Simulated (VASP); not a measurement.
Level of theory: PBE GGA, VASP's PBE PAW potentials (set 64) (plane waves; VASP).

A VASP calculation is set up with these files.

File KPOINTS:
```
Regular mesh
0
G
4 4 1
0 0 0
```

**POSCAR**
```
Ge(100) with 2 Br
1
    8.1458700000     0.0000000000     0.0000000000
    0.0000000000     8.1458700000     0.0000000000
    0.0000000000     0.0000000000    28.2402000000
Ge H Br
32 8 2
Direct
  0.0000000000   0.9996854136   0.2997874303
  0.2502032775   0.9989259882   0.3496136806
  0.2511323058   0.2480471957   0.4007395430
  0.0000000000   0.2453789663   0.4521503841
  0.0000000000   0.9965750934   0.5063965986
  0.2499610443   0.9899823870   0.5595851386
  0.2462786052   0.2513943606   0.6078405009
  0.0000000000   0.3506098731   0.6530170674
  0.0000000000   0.4999668885   0.3000830764
  0.2503874237   0.5002193840   0.3501596388
  0.2505177587   0.7508830565   0.4010799346
  0.0000000000   0.7487821369   0.4525584221
  0.0000000000   0.4953733212   0.5025078668
  0.2511584271   0.5000563942   0.5530420804
  0.2666060238   0.7331499609   0.6109239766
  0.0000000000   0.6673667852   0.6508340314
  0.5000000000   0.9988878326   0.2996184195
  0.7497967225   0.9989259882   0.3496136806
  0.7488676942   0.2480471957   0.4007395430
  0.5000000000   0.2460940913   0.4528267654
  0.5000000000   0.9993380518   0.5067392947
  0.7500389557   0.9899823870   0.5595851386
  0.7537213948   0.2513943606   0.6078405009
  0.5000000000   0.3815856770   0.6389438920
  0.5000000000   0.4996583653   0.2999827366
  0.7496125763   0.5002193840   0.3501596388
  0.7494822413   0.7508830565   0.4010799346
  0.5000000000   0.7532316750   0.4528349015
  0.5000000000   0.4994418156   0.5023973876
  0.7488415729   0.5000563942   0.5530420804
  0.7333939762   0.7331499609   0.6109239766
  0.5000000000   0.6780707074   0.6711273517
  0.0000000000   0.1506761286   0.2666430905
  0.0000000000   0.8490124990   0.2664123236
  0.0000000000   0.6507280869   0.2667079360
  0.0000000000   0.3492416077   0.2667397958
  0.5000000000   0.1506979380   0.2665560093
  0.5000000000   0.8489630713   0.2662565142
  0.5000000000   0.6503981139   0.2667189008
  0.5000000000   0.3493391585   0.2666919356
  0.0000000000   0.2441782218   0.7307638150
  0.0000000000   0.7514010258   0.7308810660
```

INCAR:
```
SYSTEM  =  Ge(100) with 2 Br
PREC  =  Normal; ENCUT  =  450; LREAL  =  Auto
LASPH  =  .TRUE.; SYMPREC  =  1E-4
EDIFF  =  1E-5; NELM  =  100; NELMIN  =  4
ALGO  =  Normal; LMAXMIX  =  4
ISMEAR  =  0; SIGMA  =  0.05
GGA  =  PE
IBRION  =  2; NSW  =  120; ISIF  =  2
EDIFFG  =  -0.03
LWAVE  =  .TRUE.; LCHARG  =  .FALSE.
DIPOL  =  0.5 0.5 0.5
LDIPOL  =  .TRUE.; IDIPOL  =  3
```

POTCAR, in this order: Ge H Br (PBE.64 set). Program: vasp_std.

The run wrote:

OUTCAR:
```
 ion  position               nearest neighbor table
   1  0.000  1.000  0.300-  33 1.55  34 1.55   2 2.48  18 2.48
   2  0.250  0.999  0.350-  17 2.48   1 2.48  11 2.49   3 2.49
   3  0.251  0.248  0.401-   2 2.49  10 2.50  20 2.50   4 2.51
   4  0.000  0.245  0.452-  13 2.48   3 2.51  19 2.51   5 2.54
   5  0.000  0.997  0.506-  12 2.53   6 2.53  22 2.53   4 2.54
   6  0.250  0.990  0.560-  21 2.53   7 2.53   5 2.53  15 2.55
   7  0.246  0.251  0.608-  24 2.48   8 2.51   6 2.53  14 2.55
   8  0.000  0.351  0.653-  41 2.36  23 2.51   7 2.51  16 2.58
   9  0.000  0.500  0.300-  36 1.55  35 1.55  10 2.48  26 2.48
  10  0.250  0.500  0.350-  25 2.48   9 2.48  11 2.50   3 2.50
  11  0.251  0.751  0.401-   2 2.49  10 2.50  28 2.50  12 2.51
  12  0.000  0.749  0.453-  13 2.50  11 2.51  27 2.51   5 2.53
  13  0.000  0.495  0.503-   4 2.48  14 2.49  30 2.49  12 2.50
  14  0.251  0.500  0.553-  29 2.48  13 2.49  15 2.51   7 2.55
  15  0.267  0.733  0.611-  16 2.50  14 2.51   6 2.55  32 2.59
  16  0.000  0.667  0.651-  42 2.36  31 2.50  15 2.50   8 2.58
  17  0.500  0.999  0.300-  38 1.54  37 1.55   2 2.48  18 2.48
  18  0.750  0.999  0.350-  17 2.48   1 2.48  27 2.49  19 2.49
  19  0.749  0.248  0.401-  18 2.49  26 2.50  20 2.50   4 2.51
  20  0.500  0.246  0.453-  29 2.49  19 2.50   3 2.50  21 2.52
  21  0.500  0.999  0.507-  28 2.52  20 2.52  22 2.53   6 2.53
  22  0.750  0.990  0.560-  21 2.53  23 2.53   5 2.53  31 2.55
  23  0.754  0.251  0.608-  24 2.48   8 2.51  22 2.53  30 2.55
  24  0.500  0.382  0.639-   7 2.48  23 2.48  32 2.58
  25  0.500  0.500  0.300-  40 1.54  39 1.55  10 2.48  26 2.48
  26  0.750  0.500  0.350-  25 2.48   9 2.48  27 2.50  19 2.50
  27  0.749  0.751  0.401-  18 2.49  26 2.50  28 2.50  12 2.51
  28  0.500  0.753  0.453-  29 2.50  27 2.50  11 2.50  21 2.52
  29  0.500  0.499  0.502-  14 2.48  30 2.48  20 2.49  28 2.50
  30  0.749  0.500  0.553-  29 2.48  13 2.49  31 2.51  23 2.55
  31  0.733  0.733  0.611-  16 2.50  30 2.51  22 2.55  32 2.59
  32  0.500  0.678  0.671-  24 2.58  15 2.59  31 2.59
  33  0.000  0.151  0.267-   1 1.55
  34  0.000  0.849  0.266-   1 1.55
  35  0.000  0.651  0.267-   9 1.55
  36  0.000  0.349  0.267-   9 1.55
  37  0.500  0.151  0.267-  17 1.55
  38  0.500  0.849  0.266-  17 1.54
  39  0.500  0.650  0.267-  25 1.55
...
```

File OSZICAR:
```
...
       N       E                     dE             d eps       ncg     rms          rms(c)
DAV:   1    -0.171209636526E+03   -0.36667E-02   -0.19055E-01  1758   0.108E+00    0.192E-01
DAV:   2    -0.171210649159E+03   -0.10126E-02   -0.11676E-02  2116   0.244E-01    0.787E-02
DAV:   3    -0.171210630848E+03    0.18311E-04   -0.28069E-04  2228   0.444E-02    0.622E-02
DAV:   4    -0.171210617756E+03    0.13092E-04   -0.89649E-05  2100   0.245E-02    0.255E-02
DAV:   5    -0.171210619778E+03   -0.20214E-05   -0.21515E-05  1468   0.134E-02
   9 F= -.17121062E+03 E0= -.17121062E+03  d E =-.464675E-02
       N       E                     dE             d eps       ncg     rms          rms(c)
DAV:   1    -0.171209060819E+03    0.15569E-02   -0.77708E-01  1748   0.219E+00    0.375E-01
DAV:   2    -0.171213151383E+03   -0.40906E-02   -0.46992E-02  2116   0.490E-01    0.165E-01
DAV:   3    -0.171213065272E+03    0.86111E-04   -0.10498E-03  2228   0.855E-02    0.131E-01
DAV:   4    -0.171213001082E+03    0.64190E-04   -0.37785E-04  2140   0.508E-02    0.519E-02
DAV:   5    -0.171213007898E+03   -0.68156E-05   -0.10084E-04  2060   0.286E-02    0.234E-02
DAV:   6    -0.171213010466E+03   -0.25684E-05   -0.80335E-06  1140   0.108E-02
  10 F= -.17121301E+03 E0= -.17121301E+03  d E =-.703744E-02
       N       E                     dE             d eps       ncg     rms          rms(c)
DAV:   1    -0.171213150476E+03   -0.14258E-03   -0.97570E-02  1750   0.773E-01    0.127E-01
DAV:   2    -0.171213649283E+03   -0.49881E-03   -0.57397E-03  2116   0.172E-01    0.606E-02
DAV:   3    -0.171213637852E+03    0.11430E-04   -0.13009E-04  2244   0.298E-02    0.479E-02
DAV:   4    -0.171213630496E+03    0.73562E-05   -0.49749E-05  1844   0.185E-02
  11 F= -.17121363E+03 E0= -.17121363E+03  d E =-.765747E-02
       N       E                     dE             d eps       ncg     rms          rms(c)
DAV:   1    -0.171216214147E+03   -0.25763E-02   -0.13556E-01  1750   0.921E-01    0.175E-01
DAV:   2    -0.171216941473E+03   -0.72733E-03   -0.80327E-03  2108   0.201E-01    0.755E-02
DAV:   3    -0.171216919016E+03    0.22457E-04   -0.16201E-04  2292   0.338E-02    0.620E-02
DAV:   4    -0.171216907051E+03    0.11965E-04   -0.82832E-05  1940   0.219E-02    0.231E-02
DAV:   5    -0.171216909925E+03   -0.28748E-05   -0.21571E-05  1476   0.116E-02
  12 F= -.17121691E+03 E0= -.17121691E+03  d E =-.327943E-02
       N       E                     dE             d eps       ncg     rms          rms(c)
DAV:   1    -0.171217420381E+03   -0.51333E-03   -0.16508E-01  1750   0.102E+00    0.206E-01
DAV:   2    -0.171218298646E+03   -0.87827E-03   -0.98009E-03  2132   0.221E-01    0.740E-02
DAV:   3    -0.171218270387E+03    0.28259E-04   -0.19777E-04  2252   0.377E-02    0.607E-02
DAV:   4    -0.171218258723E+03    0.11664E-04   -0.95399E-05  2044   0.232E-02    0.231E-02
DAV:   5    -0.171218261793E+03   -0.30701E-05   -0.21356E-05  1468   0.118E-02
  13 F= -.17121826E+03 E0= -.17121826E+03  d E =-.463130E-02
       N       E                     dE             d eps       ncg     rms          rms(c)
DAV:   1    -0.171219775401E+03   -0.15167E-02   -0.18779E-01  1751   0.111E+00    0.219E-01
DAV:   2    -0.171220770038E+03   -0.99464E-03   -0.11076E-02  2116   0.241E-01    0.772E-02
DAV:   3    -0.171220741452E+03    0.28587E-04   -0.22569E-04  2228   0.405E-02    0.647E-02
DAV:   4    -0.171220726707E+03    0.14744E-04   -0.99520E-05  2076   0.240E-02    0.255E-02
DAV:   5    -0.171220729507E+03   -0.27997E-05   -0.25333E-05  1532   0.127E-02
  14 F= -.17122073E+03 E0= -.17122073E+03  d E =-.246771E-02
       N       E                     dE             d eps       ncg     rms          rms(c)
DAV:   1    -0.171220728904E+03   -0.21966E-05   -0.11302E-02  1772   0.272E-01    0.612E-02
DAV:   2    -0.171220789733E+03   -0.60829E-04   -0.68548E-04  2132   0.595E-02    0.156E-02
DAV:   3    -0.171220788603E+03    0.11298E-05   -0.13251E-05  1380   0.105E-02    0.120E-02
DAV:   4    -0.171220788779E+03   -0.17663E-06   -0.71957E-06  1121   0.701E-03
  15 F= -.17122079E+03 E0= -.17122079E+03  d E =-.252699E-02
       N       E                     dE             d eps       ncg     rms          rms(c)
DAV:   1    -0.171222003303E+03   -0.12147E-02   -0.94271E-02  1748   0.790E-01    0.154E-01
DAV:   2    -0.171222452306E+03   -0.44900E-03   -0.51311E-03  2124   0.163E-01    0.527E-02
DAV:   3    -0.171222440019E+03    0.12287E-04   -0.13129E-04  2236   0.306E-02    0.449E-02
DAV:   4    -0.171222432515E+03    0.75043E-05   -0.37494E-05  1700   0.145E-02
  16 F= -.17122243E+03 E0= -.17122243E+03  d E =-.164374E-02
       N       E                     dE             d eps       ncg     rms          rms(c)
DAV:   1    -0.171222573899E+03   -0.13388E-03   -0.50242E-02  1750   0.577E-01    0.117E-01
DAV:   2    -0.171222806891E+03   -0.23299E-03   -0.26932E-03  2132   0.118E-01    0.358E-02
DAV:   3    -0.171222800520E+03    0.63712E-05   -0.73706E-05  2172   0.229E-02    0.302E-02
DAV:   4    -0.171222797054E+03    0.34665E-05   -0.18339E-05  1444   0.103E-02
  17 F= -.17122280E+03 E0= -.17122280E+03  d E =-.200827E-02
       N       E                     dE             d eps       ncg     rms          rms(c)
DAV:   1    -0.171223667738E+03   -0.86722E-03   -0.74137E-02  1762   0.744E-01    0.111E-01
DAV:   2    -0.171223970865E+03   -0.30313E-03   -0.36906E-03  2156   0.145E-01    0.415E-02
DAV:   3    -0.171223966983E+03    0.38830E-05   -0.12970E-04  2228   0.297E-02    0.342E-02
DAV:   4    -0.171223962494E+03    0.44884E-05   -0.21076E-05  1444   0.119E-02
  18 F= -.17122396E+03 E0= -.17122396E+03  d E =-.116544E-02
       N       E                     dE             d eps       ncg     rms          rms(c)
DAV:   1    -0.171223987568E+03   -0.20585E-04   -0.38642E-03  1794   0.171E-01    0.281E-02
DAV:   2    -0.171224001700E+03   -0.14132E-04   -0.18523E-04  2188   0.325E-02    0.913E-03
DAV:   3    -0.171224001794E+03   -0.94371E-07   -0.85353E-06  1116   0.805E-03    0.586E-03
DAV:   4    -0.171224001783E+03    0.10554E-07   -0.17952E-06  1068   0.383E-03
  19 F= -.17122400E+03 E0= -.17122400E+03  d E =-.120473E-02
       N       E                     dE             d eps       ncg     rms          rms(c)
DAV:   1    -0.171224276561E+03   -0.27477E-03   -0.20033E-02  1762   0.383E-01    0.480E-02
DAV:   2    -0.171224381634E+03   -0.10507E-03   -0.12760E-03  2172   0.831E-02    0.199E-02
DAV:   3    -0.171224381962E+03   -0.32713E-06   -0.51522E-05  2004   0.183E-02    0.150E-02
DAV:   4    -0.171224380963E+03    0.99879E-06   -0.60712E-06  1116   0.649E-03
  20 F= -.17122438E+03 E0= -.17122438E+03  d E =-.379179E-03
       N       E                     dE             d eps       ncg     rms          rms(c)
DAV:   1    -0.171224385564E+03   -0.36028E-05   -0.19917E-04  1814   0.376E-02    0.445E-03
DAV:   2    -0.171224386745E+03   -0.11805E-05   -0.12597E-05  1044   0.893E-03    0.264E-03
DAV:   3    -0.171224386876E+03   -0.13141E-06   -0.13265E-06   971   0.321E-03    0.200E-03
DAV:   4    -0.171224387011E+03   -0.13510E-06   -0.42113E-07   963   0.187E-03
  21 F= -.17122439E+03 E0= -.17122439E+03  d E =-.385228E-03
       N       E                     dE             d eps       ncg     rms          rms(c)
DAV:   1    -0.171224525499E+03   -0.13862E-03   -0.10789E-02  1775   0.277E-01    0.403E-02
DAV:   2    -0.171224587824E+03   -0.62325E-04   -0.71995E-04  2164   0.598E-02    0.146E-02
DAV:   3    -0.171224586714E+03    0.11104E-05   -0.16051E-05  1332   0.104E-02    0.966E-03
DAV:   4    -0.171224586175E+03    0.53881E-06   -0.70307E-06  1092   0.707E-03
  22 F= -.17122459E+03 E0= -.17122459E+03  d E =-.199164E-03
```

### OUTCAR
```
------------------------ aborting loop because EDIFF is reached ----------------------------------------
  FORCE on cell =-STRESS in cart. coord.  units (eV):
  Direction    XX          YY          ZZ          XY          YZ          ZX
  --------------------------------------------------------------------------------------
  Total        1.4402114      6.9405924     -1.1368554      0.0000000      0.5286942      0.0000000
  in kB        1.2313857      5.9342304     -0.9720153      0.0000000      0.4520354      0.0000000
  external PRESSURE =       2.0645336 kB  Pullay stress =       0.0000000 kB
  volume of cell :     1873.88
      direct lattice vectors                 reciprocal lattice vectors
     8.145870000  0.000000000  0.000000000     0.122761596  0.000000000  0.000000000
     0.000000000  8.145870000  0.000000000     0.000000000  0.122761596  0.000000000
     0.000000000  0.000000000 28.240200000     0.000000000  0.000000000  0.035410514
 POSITION                                       TOTAL-FORCE (eV/Angst)
 -----------------------------------------------------------------------------------
      0.00000      8.13294      8.46292         0.000000     -0.003760     -0.025274
      2.03545      8.12933      9.86735         0.006265      0.004905      0.000739
      2.03114      1.98791     11.34722         0.017202      0.001745      0.009163
      0.00000      1.95005     12.80564         0.000000      0.018636      0.003578
      0.00000      8.10276     14.35763         0.000000      0.006058     -0.006818
      2.05378      8.06812     15.82493         0.002613     -0.012483      0.006427
      2.02316      2.08000     17.13431         0.006921     -0.004568     -0.010226
      0.00000      2.86772     18.37927         0.000000      0.001250     -0.005562
      0.00000      4.07103      8.51446         0.000000      0.001690     -0.005670
      2.03403      4.06086      9.93410         0.004842      0.000626     -0.002523
      2.03915      6.12751     11.34681        -0.010738      0.002388      0.003831
      0.00000      6.13441     12.79030         0.000000     -0.009507     -0.013134
      0.00000      4.04204     14.14174         0.000000      0.004357      0.008830
      2.04206      4.08262     15.56211         0.001986     -0.006481     -0.005152
      2.18542      5.95808     17.21740        -0.002282      0.006463     -0.001986
      0.00000      5.43462     18.34197         0.000000      0.000875      0.012096
      4.07294      8.13175      8.46272         0.000000      0.010240     -0.014158
      6.11042      8.12933      9.86735        -0.006265      0.004905      0.000739
      6.11473      1.98791     11.34722        -0.017202      0.001745      0.009163
      4.07294      1.98252     12.78657         0.000000     -0.010843     -0.004909
      4.07294      8.14221     14.32893         0.000000      0.001059     -0.014534
      6.09209      8.06812     15.82493        -0.002613     -0.012483      0.006427
      6.12271      2.08000     17.13431        -0.006921     -0.004568     -0.010226
      4.07294      3.13796     18.05230         0.000000     -0.005516      0.001312
      4.07294      4.06786      8.51648         0.000000     -0.005222      0.015707
      6.11184      4.06086      9.93410        -0.004842      0.000626     -0.002523
      6.10672      6.12751     11.34681         0.010738      0.002388      0.003831
      4.07294      6.14692     12.79243         0.000000      0.017034      0.007002
      4.07294      4.06441     14.14180         0.000000      0.006509      0.010068
      6.10381      4.08262     15.56211        -0.001986     -0.006481     -0.005152
      5.96045      5.95808     17.21740         0.002282      0.006463     -0.001986
      4.07294      5.55406     18.92417         0.000000      0.000404      0.010712
      0.00000      1.22787      7.53043         0.000000     -0.009774     -0.000442
      0.00000      6.91578      7.49901         0.000000      0.014655     -0.000576
      0.00000      5.30253      7.57178         0.000000     -0.007754      0.004206
      0.00000      2.84095      7.56826         0.000000      0.006710      0.007869
      4.07294      1.22657      7.52945         0.000000     -0.010380      0.004018
      4.07294      6.91762      7.49643         0.000000     -0.001382     -0.004376
      4.07294      5.29984      7.57490         0.000000      0.000590      0.006263
      4.07294      2.84050      7.56830         0.000000     -0.006315     -0.000057
      0.00000      2.02825     20.58285         0.000000     -0.007948      0.003829
      0.00000      6.09473     20.61116         0.000000      0.003147     -0.000524
 -----------------------------------------------------------------------------------
    total drift:                                0.000000      0.134058     -0.217999
  FREE ENERGIE OF THE ION-ELECTRON SYSTEM (eV)
  ---------------------------------------------------
  free  energy   TOTEN  =      -171.2245861748 eV

  energy  without entropy=     -171.2245860903  energy(sigma->0) =     -171.22458613

 reached required accuracy - stopping structural energy minimisation
```
(Selected blocks of OUTCAR.)

File CONTCAR:
```
Ge(100) with 2 Br
   1.00000000000000
     8.1458700000000004    0.0000000000000000    0.0000000000000000
     0.0000000000000000    8.1458700000000004    0.0000000000000000
     0.0000000000000000    0.0000000000000000   28.2402000000000015
  Ge              H               Br
    32     8     2
Direct
     0.0000000000000000    0.9984121397139444    0.2996761860654413
     0.2498747753950140    0.9979690292636689    0.3494079603661228
     0.2493461450969779    0.2440384320161445    0.4018109942180731
     0.0000000000000000    0.2393914656433213    0.4534541667982226
     0.0000000000000000    0.9947080759034752    0.5084111110914686
     0.2521257053251973    0.9904555303451332    0.5603690811349684
     0.2483660529400696    0.2553438149753923    0.6067348381397447
     0.0000000000000000    0.3520454960809903    0.6508193131654849
     0.0000000000000000    0.4997658497103081    0.3015014301449341
     0.2497003673262126    0.4985182582888959    0.3517716078171562
     0.2503288466759074    0.7522231120470572    0.4017965502142859
     0.0000000000000000    0.7530703044279242    0.4529111819509634
     0.0000000000000000    0.4962071412807699    0.5007663645046043
     0.2506861537911258    0.5011883624247290    0.5510624321244471
     0.2682851345584156    0.7314236703795581    0.6096768125871674
     0.0000000000000000    0.6671623261852281    0.6494986626732261
     0.5000000000000000    0.9982668333979756    0.2996693695224686
     0.7501252246049861    0.9979690292636689    0.3494079603661228
     0.7506538549030219    0.2440384320161445    0.4018109942180731
     0.5000000000000000    0.2433767413117532    0.4527790461237062
     0.5000000000000000    0.9995511028298245    0.5073946949440814
     0.7478742946748027    0.9904555303451332    0.5603690811349684
     0.7516339470599303    0.2553438149753923    0.6067348381397447
     0.5000000000000000    0.3852213938661851    0.6392410789395011
     0.5000000000000000    0.4993775974779335    0.3015728037526647
     0.7502996326737876    0.4985182582888959    0.3517716078171562
     0.7496711533240926    0.7522231120470572    0.4017965502142859
     0.5000000000000000    0.7546058250464341    0.4529866329672895
     0.5000000000000000    0.4989531907005125    0.5007685281015734
     0.7493138462088745    0.5011883624247290    0.5510624321244471
     0.7317148654415840    0.7314236703795581    0.6096768125871674
     0.5000000000000000    0.6818258339773372    0.6701146329892195
     0.0000000000000000    0.1507348086624745    0.2666564599805755
     0.0000000000000000    0.8489921633039497    0.2655438359441570
     0.0000000000000000    0.6509471924698691    0.2681205759906651
     0.0000000000000000    0.3487596373864940    0.2679958395016766
     0.5000000000000000    0.1505760494854134    0.2666215271235063
     0.5000000000000000    0.8492176344418640    0.2654525475093358
     0.5000000000000000    0.6506164342941942    0.2682312183637950
     0.5000000000000000    0.3487044311196061    0.2679974186600905
     0.0000000000000000    0.2489913659318259    0.7288491814271104
     0.0000000000000000    0.7481985457692389    0.7298516384602923
```

The cell is a thin slab with vacuum, built from Ge (diamond).
